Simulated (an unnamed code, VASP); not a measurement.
# AlGa3Sb4 (ordered alloy, x = 0.75, built in the cubic cell of 8 atoms (invented)) in two plane-wave programs

One calculation is typed for both programs; each brings its own data sets. How far apart do they land? The cell is generated by rule, not measured, and may not be a known phase. The cell is taken from a series of runs on this material, whose earlier steps may have relaxed, scaled, displaced or heated it; both programs get it as it stands.

Main program and level: unnamed code; plane waves, with VASP 6.6.1 beside it; r2SCAN.

### 1. The starting structure

Symmetry: P-43m, No. 215, cubic system. Conventional cell: a = 6.144 Å, b = 6.144 Å, c = 6.144 Å, α = 90.00°, β = 90.00°, γ = 90.00°. Ga has 4 Sb at 2.66 Å nearest. Nearest to Al lie 4 Sb at 2.67 Å. Nearest to Sb lie 3 Ga at 2.66 Å and 1 Al at 2.67 Å. Farther neighbours are not listed.

### 2. VASP: relaxation of cell and atoms, r2SCAN

The relaxed volume is the usual yardstick between codes: in a stiff, nearly cubic crystal its relative difference is about their pressure difference at one cell divided by the bulk modulus.

Lines of VASP's logs that name or quote its potential files are left out.

Contents of INCAR:

```
SYSTEM = AlGa3Sb4
PREC = Accurate
ENCUT = 550
EDIFF = 1E-07
NELM = 120
ISMEAR = 0
SIGMA = 0.01
LREAL = .FALSE.
ALGO = Normal
METAGGA = R2SCAN
LASPH = .TRUE.
NBANDS = 39
LORBIT = 11
LWAVE = .FALSE.
LCHARG = .FALSE.
ISIF = 3
IBRION = 2
NSW = 80
EDIFFG = -0.005
GGA_COMPAT = .FALSE.
NELMIN = 4
EFERMI = MIDGAP
LMIXTAU = .TRUE.
KPAR = 2
```

Contents of POSCAR:

```
AlGa3Sb4
1.0
    6.1440360000      0.0000000000      0.0000000000
    0.0000000000      6.1440360000      0.0000000000
    0.0000000000      0.0000000000      6.1440360000
Ga Al Sb
3 1 4
Direct
    0.0000000000      0.0000000000      0.5000000000
    0.0000000000      0.5000000000      0.0000000000
    0.5000000000      0.0000000000      0.0000000000
    0.5000000000      0.5000000000      0.5000000000
    0.2493642615      0.2493642615      0.7506357385
    0.2493642615      0.7506357385      0.2493642615
    0.7506357385      0.2493642615      0.2493642615
    0.7506357385      0.7506357385      0.7506357385
```

Contents of KPOINTS:

```
Automatic mesh
0
Gamma
4 4 4
0 0 0
```

Potentials, in the order of the species: Ga_d, Al and Sb (PBE family, release 64).

Command:

```bash
> mpirun -np 2 vasp_std
```

Numbers of over 12 decimals in the logs are rounded to 6 here.

What it wrote:

```text
[banner, memory and clock lines left out]
running    2 mpi-ranks, on    1 nodes
 distrk:  each k-point on    1 cores,    2 groups
 distr:  one band on    1 cores,    1 groups

 POSCAR found type information on POSCAR GaAlSb
 POSCAR found :  3 types and       8 ions
|                                                                             |
|               ----> ADVICE to this user running VASP <----                  |
|                                                                             |
|     You enforced a specific xc type in the INCAR file but a different       |
|     [... a line on the potential file left out ...]
|     I HOPE YOU KNOW WHAT YOU ARE DOING!                                     |
|                                                                             |

 LDA part: xc-table for (None), standard interpolation
 POSCAR, INCAR and KPOINTS ok, starting setup
 FFT: planning ... GRIDC
 FFT: planning ... GRID_SOFT
 FFT: planning ... GRID
 WAVECAR not read
 entering main loop
       N       E                     dE             d eps       ncg     rms          rms(c)
DAV:   1     0.375268960149E+03    0.37527E+03   -0.27893E+04   823   0.197E+03
DAV:   2    -0.867685409170E+02   -0.46204E+03   -0.44670E+03   894   0.510E+02
DAV:   4    -0.152055915938E+03   -0.30558E+01   -0.30337E+01   947   0.333E+01
DAV:   5    -0.152134141149E+03   -0.78225E-01   -0.78139E-01  1003   0.545E+00    0.642E+00
DAV:   6    -0.148189816253E+03    0.39443E+01   -0.11951E+00   948   0.119E+01    0.424E+00
DAV:   7    -0.143071583246E+03    0.51182E+01   -0.11734E+00   871   0.765E+00    0.101E+00
DAV:   8    -0.145385785073E+03   -0.23142E+01   -0.11340E+00   836   0.617E+00    0.496E-01
DAV:   9    -0.145673150902E+03   -0.28737E+00   -0.12987E-01   895   0.167E+00    0.411E-01
DAV:  10    -0.145672690057E+03    0.46085E-03   -0.57833E-02   860   0.147E+00    0.239E-01
DAV:  11    -0.145693886828E+03   -0.21197E-01   -0.34257E-02   836   0.116E+00    0.134E-01
DAV:  12    -0.145716112600E+03   -0.22226E-01   -0.12839E-02   837   0.645E-01    0.444E-02
DAV:  13    -0.145716436515E+03   -0.32391E-03   -0.61276E-04   954   0.146E-01    0.424E-02
DAV:  14    -0.145716669246E+03   -0.23273E-03   -0.59502E-04   822   0.147E-01    0.359E-02
DAV:  15    -0.145716406445E+03    0.26280E-03   -0.51666E-04   851   0.149E-01    0.120E-02
DAV:  16    -0.145716678572E+03   -0.27213E-03   -0.51019E-05   886   0.464E-02    0.117E-02
DAV:  17    -0.145716667033E+03    0.11539E-04   -0.56553E-06   984   0.188E-02    0.157E-02
DAV:  18    -0.145716750833E+03   -0.83800E-04   -0.23853E-05   829   0.340E-02    0.132E-02
DAV:  19    -0.145716820411E+03   -0.69578E-04   -0.25624E-05   815   0.332E-02    0.574E-03
DAV:  20    -0.145716819542E+03    0.86871E-06   -0.10694E-06   945   0.649E-03    0.525E-03
DAV:  21    -0.145716821582E+03   -0.20397E-05   -0.43083E-07   777   0.464E-03    0.440E-03
DAV:  22    -0.145716822383E+03   -0.80077E-06   -0.12197E-06   836   0.719E-03    0.719E-04
DAV:  23    -0.145716822569E+03   -0.18651E-06   -0.16412E-07   661   0.396E-03    0.259E-04
DAV:  24    -0.145716822690E+03   -0.12077E-06   -0.31883E-08   495   0.104E-03    0.179E-04
DAV:  25    -0.145716822701E+03   -0.11057E-07   -0.12800E-08   488   0.101E-03
   1 F= -.14571682E+03 E0= -.14571682E+03  d E =-.145717E+03
 curvature:   0.00 expect dE= 0.000E+00 dE for cont linesearch  0.000E+00
 trial: gam= 0.00000 g(F)=  0.971E-06 g(S)=  0.589E-03 ort = 0.000E+00 (trialstep = 0.100E+01)
 search vector abs. value=  0.590E-03
 bond charge predicted
       N       E                     dE             d eps       ncg     rms          rms(c)
DAV:   1    -0.145721536242E+03   -0.47136E-02   -0.69142E-02  1016   0.292E+00    0.394E-01
DAV:   2    -0.145717989463E+03    0.35468E-02   -0.86932E-03  1002   0.113E+00    0.191E-01
DAV:   3    -0.145716809440E+03    0.11800E-02   -0.18121E-03  1056   0.448E-01    0.377E-02
DAV:   4    -0.145716778276E+03    0.31165E-04   -0.53988E-04   826   0.204E-01    0.105E-02
DAV:   5    -0.145716895758E+03   -0.11748E-03   -0.90395E-05   808   0.564E-02    0.716E-03
DAV:   6    -0.145716897620E+03   -0.18623E-05   -0.11175E-05   877   0.243E-02    0.383E-03
DAV:   7    -0.145716908153E+03   -0.10533E-04   -0.10452E-05   829   0.225E-02    0.143E-03
DAV:   8    -0.145716908472E+03   -0.31845E-06   -0.27110E-06   853   0.123E-02    0.166E-03
DAV:   9    -0.145716910381E+03   -0.19090E-05   -0.95709E-07   836   0.927E-03    0.205E-04
DAV:  10    -0.145716910294E+03    0.86455E-07   -0.23314E-07   682   0.475E-03
   2 F= -.14571691E+03 E0= -.14571691E+03  d E =-.875933E-04
 trial-energy change:   -0.000088  1 .order   -0.000176   -0.000590    0.000239
 step:   0.5543(harm=  0.7122)  dis= 0.00003  next Energy=  -145.716971 (dE=-0.149E-03)
 bond charge predicted
       N       E                     dE             d eps       ncg     rms          rms(c)
DAV:   1    -0.145717837830E+03   -0.92745E-03   -0.13700E-02  1016   0.129E+00    0.176E-01
DAV:   2    -0.145717176690E+03    0.66114E-03   -0.17448E-03  1002   0.509E-01    0.848E-02
DAV:   3    -0.145716969242E+03    0.20745E-03   -0.35276E-04  1056   0.197E-01    0.171E-02
DAV:   4    -0.145716958978E+03    0.10264E-04   -0.10639E-04   826   0.899E-02    0.454E-03
DAV:   5    -0.145716979287E+03   -0.20309E-04   -0.18213E-05   794   0.250E-02    0.315E-03
DAV:   6    -0.145716974909E+03    0.43773E-05   -0.21711E-06   891   0.106E-02    0.167E-03
DAV:   7    -0.145716973762E+03    0.11476E-05   -0.20126E-06   801   0.978E-03    0.639E-04
DAV:   8    -0.145716974039E+03   -0.27747E-06   -0.48759E-07   702   0.508E-03    0.708E-04
DAV:   9    -0.145716973572E+03    0.46680E-06   -0.18173E-07   620   0.388E-03    0.948E-05
DAV:  10    -0.145716973734E+03   -0.16199E-06   -0.45630E-08   496   0.193E-03    0.774E-05
DAV:  11    -0.145716973771E+03   -0.36458E-07   -0.83536E-09   418   0.798E-04
   3 F= -.14571697E+03 E0= -.14571697E+03  d E =-.151070E-03
 curvature:  -0.25 expect dE=-0.662E-05 dE for cont linesearch -0.660E-05
 trial: gam=-0.16688 g(F)=  0.228E-06 g(S)=  0.263E-04 ort = 0.125E-03 (trialstep = 0.911E+00)
 search vector abs. value=  0.127E-05
 reached required accuracy - stopping structural energy minimisation
```

From OUTCAR (step 2):

```text
ion  position               nearest neighbor table
   1  0.000  0.000  0.500-   5 2.66   6 2.66   7 2.66   8 2.66
   2  0.000  0.500  0.000-   5 2.66   6 2.66   7 2.66   8 2.66
   3  0.500  0.000  0.000-   5 2.66   6 2.66   7 2.66   8 2.66
   4  0.500  0.500  0.500-   5 2.67   6 2.67   7 2.67   8 2.67
   5  0.249  0.249  0.751-   1 2.66   2 2.66   3 2.66   4 2.67
   6  0.249  0.751  0.249-   1 2.66   2 2.66   3 2.66   4 2.67
   7  0.751  0.249  0.249-   1 2.66   2 2.66   3 2.66   4 2.67
   8  0.751  0.751  0.751-   1 2.66   2 2.66   3 2.66   4 2.67

  LATTYP: Found a simple cubic cell.
 ALAT       =     6.1440360000

 Subroutine GETGRP returns: Found 24 space group operations
 (whereof 24 operations were pure point group operations)

The static configuration has the point symmetry T_d .

 Found     10 irreducible k-points:

   k-points           NKPTS =     10   k-points in BZ     NKDIM =     10   number of bands    NBANDS=     39

   dimension x,y,z NGX =    48 NGY =   48 NGZ =   48
   dimension x,y,z NGXF=    96 NGYF=   96 NGZF=   96

   ENCUT  =  550.0 eV  40.42 Ry    6.36 a.u.  11.75 11.75 11.75*2*pi/ulx,y,z

   NELECT =      62.0000    total number of electrons

 k-points in reciprocal lattice and weights: Automatic mesh
   0.00000000  0.00000000  0.00000000       0.016
   0.25000000  0.00000000  0.00000000       0.094
   0.50000000  0.00000000  0.00000000       0.047
   0.25000000  0.25000000  0.00000000       0.188
   0.50000000  0.25000000  0.00000000       0.188
   0.50000000  0.50000000  0.00000000       0.047
   0.25000000  0.25000000  0.25000000       0.125
   0.50000000  0.25000000  0.25000000       0.188
   0.50000000  0.50000000  0.25000000       0.094
   0.50000000  0.50000000  0.50000000       0.016

 average (electrostatic) potential at core
       1 -70.5829       2 -70.5829       3 -70.5829       4 -79.0075       5 -92.7221
       6 -92.7221       7 -92.7221       8 -92.7221

 E-fermi :   4.8802

 k-point     1 :       0.0000    0.0000    0.0000
  band No.  band energies     occupation
    ...
     27       1.9990      2.00000
     28       1.9990      2.00000
     29       4.5481      2.00000
     30       4.5481      2.00000
     31       4.5481      2.00000
     32       5.2123      0.00000
     33       5.6402      0.00000
     34       5.6402      0.00000
     35       6.0578      0.00000
     36       6.0578      0.00000
    ...

 k-point     2 :       0.2500    0.0000    0.0000
  band No.  band energies     occupation
    ...
     27       2.2327      2.00000
     28       2.2327      2.00000
     29       2.7553      2.00000
     30       3.8941      2.00000
     31       3.8941      2.00000
     32       5.7189      0.00000
     33       6.5410      0.00000
     34       6.6482      0.00000
     35       6.7056      0.00000
     36       7.0112      0.00000
    ...

 k-point     3 :       0.5000    0.0000    0.0000
  band No.  band energies     occupation
    ...
     27       1.4553      2.00000
     28       2.8703      2.00000
     29       2.8703      2.00000
     30       2.9535      2.00000
     31       2.9535      2.00000
     32       6.0302      0.00000
     33       6.2336      0.00000
     34       7.6262      0.00000
     35       7.6541      0.00000
     36       8.6121      0.00000
    ...

  Total        0.0381641      0.0381641      0.0381641      0.0000000      0.0000000      0.0000000
  in kB        0.2631594      0.2631594      0.2631594      0.0000000      0.0000000      0.0000000
  external PRESSURE =       0.2631594 kB  Pullay stress =       0.0000000 kB

  energy-cutoff  :      550.00
  volume of cell :      232.35
      direct lattice vectors                 reciprocal lattice vectors
     6.147742727  0.000000000  0.000000000     0.162661329 -0.000000000 -0.000000000
     0.000000000  6.147742727 -0.000000000     0.000000000  0.162661329 -0.000000000
     0.000000000  0.000000000  6.147742727    -0.000000000  0.000000000  0.162661329

 POSITION                                       TOTAL-FORCE (eV/Angst)
 -----------------------------------------------------------------------------------
      0.00000      0.00000      3.07387        -0.000000      0.000000      0.000000
      0.00000      3.07387     -0.00000        -0.000000      0.000000      0.000000
      3.07387      0.00000      0.00000        -0.000000     -0.000000      0.000000
      3.07387      3.07387      3.07387        -0.000000      0.000000      0.000000
      1.53299      1.53299      4.61475        -0.000628     -0.000628      0.000628
      1.53299      4.61475      1.53299        -0.000628      0.000628     -0.000628
      4.61475      1.53299      1.53299         0.000628     -0.000628     -0.000628
      4.61475      4.61475      4.61475         0.000628      0.000628      0.000628
 -----------------------------------------------------------------------------------
    total drift:                                0.000000      0.000000     -0.000000

  FREE ENERGIE OF THE ION-ELECTRON SYSTEM (eV)
  ---------------------------------------------------
  free  energy   TOTEN  =      -145.7169737709 eV

  energy  without entropy=     -145.7169737709  energy(sigma->0) =     -145.71697377

 reached required accuracy - stopping structural energy minimisation

 total charge
# of ion       s       p       d       tot
------------------------------------------
    1        0.872   0.755   9.964  11.591
    2        0.872   0.755   9.964  11.591
    3        0.872   0.755   9.964  11.591
    4        0.416   0.371   0.000   0.787
    5        1.100   1.374   0.027   2.502
    6        1.100   1.374   0.027   2.502
    7        1.100   1.374   0.027   2.502
    8        1.100   1.374   0.027   2.502
--------------------------------------------------
tot          7.432   8.133  30.001  45.565

[... 3 further parts left out ...]
```

The run keeps the 24 symmetry operations of its start, so it cannot find a distortion of lower symmetry.

(Part 1 of 2 ends here.)

[Lines on the potential files, build, host, timing and source positions are cut from VASP's logs without a mark.]

[Logs are printed without paths, hosts, clocks, repeated set-up lines and the standing remarks that a program may print on its own settings, such as how far it seeks lower states.]

[Hosts, paths, dates, database ids (printed as entryN), source tags and the programs' standing remarks are cut or masked in the printed files.]

[VASP runs that did not converge can be left out without a line of their own.]
